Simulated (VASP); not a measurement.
These are PBEsol GGA, VASP's PBE PAW potentials (set 64) (plane waves; VASP) values and carry that method's errors.

Input for VASP

### INCAR
```
! general
SYSTEM  = I
PREC    = Accurate
ENCUT   = 400
LREAL   = .FALSE.
LASPH   = .TRUE.

! electronic loop
EDIFF   = 1E-6
NELM    = 100
ALGO    = Normal
LMAXMIX = 4

! smearing
ISMEAR  = 0
SIGMA   = 0.05

! functional
GGA     = PS

! ions
IBRION  = 2
NSW     = 60
ISIF    = 3
EDIFFG  = -0.01

! output
LWAVE   = .FALSE.
LCHARG  = .FALSE.
```

KPOINTS:
```
Regular mesh
0
G
7 7 7
0 0 0
```

### POSCAR
```
I
1
    3.4002310000     0.0000000000     0.0000000000
    0.0000000000     3.4002310000     0.0000000000
    0.0000000000     0.0000000000     3.4002310000
I
1
Direct
  0.0000000000   0.0000000000   0.0000000000
```

POTCAR, in this order: I (PBE.64 set). Program: vasp_std.

Output

### OUTCAR
```
 ion  position               nearest neighbor table
   1  0.000  0.000  0.000-
  LATTYP: Found a simple cubic cell.
 ALAT       =     3.4002310000
 Subroutine PRICEL returns:
 Original cell was already a primitive cell.
 Subroutine GETGRP returns: Found 48 space group operations
The static configuration has the point symmetry O_h .
The dynamic configuration has the point symmetry O_h .
 Subroutine INISYM returns: Found 48 space group operations
 Subroutine IBZKPT returns following result:
 Found     20 irreducible k-points:

 Following reciprocal coordinates:
            Coordinates               Weight
  0.000000  0.000000  0.000000      1.000000
  0.142857  0.000000  0.000000      6.000000
  0.285714  0.000000  0.000000      6.000000
  0.428571  0.000000  0.000000      6.000000
  0.142857  0.142857  0.000000     12.000000
  0.285714  0.142857  0.000000     24.000000
  0.428571  0.142857  0.000000     24.000000
  0.285714  0.285714  0.000000     12.000000
  0.428571  0.285714  0.000000     24.000000
  0.428571  0.428571  0.000000     12.000000
...
```

**OSZICAR**
```
       N       E                     dE             d eps       ncg     rms          rms(c)
DAV:   1     0.165529891578E+02    0.16553E+02   -0.21019E+03   294   0.548E+02
DAV:   2    -0.900739567393E+00   -0.17454E+02   -0.16722E+02   399   0.837E+01
DAV:   3    -0.147077694213E+01   -0.57004E+00   -0.53509E+00   364   0.172E+01
DAV:   4    -0.147407901065E+01   -0.33021E-02   -0.33014E-02   399   0.163E+00
DAV:   5    -0.147409638425E+01   -0.17374E-04   -0.17374E-04   406   0.875E-02    0.562E+00
DAV:   6    -0.147481033924E+01   -0.71395E-03   -0.10214E-03   357   0.236E-01    0.341E+00
DAV:   7    -0.147554154402E+01   -0.73120E-03   -0.19193E-03   350   0.333E-01    0.671E-02
DAV:   8    -0.147553846342E+01    0.30806E-05   -0.67839E-05   378   0.538E-02    0.165E-02
DAV:   9    -0.147554115783E+01   -0.26944E-05   -0.40116E-06   357   0.146E-02    0.755E-03
DAV:  10    -0.147554151230E+01   -0.35446E-06   -0.83217E-07   343   0.549E-03
   1 F= -.14755415E+01 E0= -.14749889E+01  d E =-.147554E+01
       N       E                     dE             d eps       ncg     rms          rms(c)
DAV:   1    -0.149185546511E+01   -0.16314E-01   -0.33221E-01   294   0.328E+00    0.590E-01
DAV:   2    -0.148132671676E+01    0.10529E-01   -0.14332E-02   294   0.817E-01    0.267E-01
DAV:   3    -0.147752618328E+01    0.38005E-02   -0.12629E-02   301   0.613E-01    0.359E-01
DAV:   4    -0.147753721953E+01   -0.11036E-04   -0.11354E-04   413   0.103E-01    0.389E-01
DAV:   5    -0.147752884424E+01    0.83753E-05   -0.11065E-05   308   0.226E-02    0.471E-01
DAV:   6    -0.147782783184E+01   -0.29899E-03   -0.31894E-04   308   0.122E-01    0.136E+00
DAV:   7    -0.147761449225E+01    0.21334E-03   -0.59217E-05   315   0.536E-02    0.706E-01
DAV:   8    -0.147755362657E+01    0.60866E-04   -0.17122E-04   308   0.980E-02    0.416E-01
DAV:   9    -0.147755487971E+01   -0.12531E-05   -0.25699E-06   301   0.141E-02    0.439E-01
DAV:  10    -0.147753516460E+01    0.19715E-04   -0.14563E-05   294   0.270E-02    0.157E-01
DAV:  11    -0.147753448070E+01    0.68390E-06   -0.19102E-06   343   0.112E-02
   2 F= -.14775345E+01 E0= -.14769585E+01  d E =-.199297E-02
```

OUTCAR:
```
------------------------ aborting loop because EDIFF is reached ----------------------------------------
  FORCE on cell =-STRESS in cart. coord.  units (eV):
  Direction    XX          YY          ZZ          XY          YZ          ZX
  --------------------------------------------------------------------------------------
  Total        0.0010526      0.0010526      0.0010526      0.0000000     -0.0000000      0.0000000
  in kB        0.0439407      0.0439407      0.0439407      0.0000000     -0.0000000      0.0000000
  external PRESSURE =       0.0439407 kB  Pullay stress =       0.0000000 kB
  volume of cell :       38.38
      direct lattice vectors                 reciprocal lattice vectors
     3.373160537  0.000000000 -0.000000000     0.296457874  0.000000000  0.000000000
    -0.000000000  3.373160537 -0.000000000    -0.000000000  0.296457874 -0.000000000
    -0.000000000  0.000000000  3.373160537     0.000000000  0.000000000  0.296457874
 POSITION                                       TOTAL-FORCE (eV/Angst)
 -----------------------------------------------------------------------------------
      0.00000      0.00000      0.00000         0.000000      0.000000      0.000000
 -----------------------------------------------------------------------------------
    total drift:                               -0.000000     -0.000000      0.000000
  FREE ENERGIE OF THE ION-ELECTRON SYSTEM (eV)
  ---------------------------------------------------
  free  energy   TOTEN  =        -1.4775344807 eV

  energy  without entropy=       -1.4763824376  energy(sigma->0) =       -1.47695846

 reached required accuracy - stopping structural energy minimisation
```
(Selected blocks of OUTCAR.)

File CONTCAR:
```
I
   1.00000000000000
     3.3731605365582467    0.0000000000000000   -0.0000000000000000
    -0.0000000000000000    3.3731605365582471   -0.0000000000000000
    -0.0000000000000000    0.0000000000000000    3.3731605365582467
  I
     1
Direct
     0.0000000000000000    0.0000000000000000    0.0000000000000000
```

Energy and stress use the plane-wave basis of the starting cell.

The structure was generated: I was put into the simple-cubic type (Pm-3m), which need not be its known phase. This run relaxes it. Symmetry was kept, so distortions that lower it aren't found.
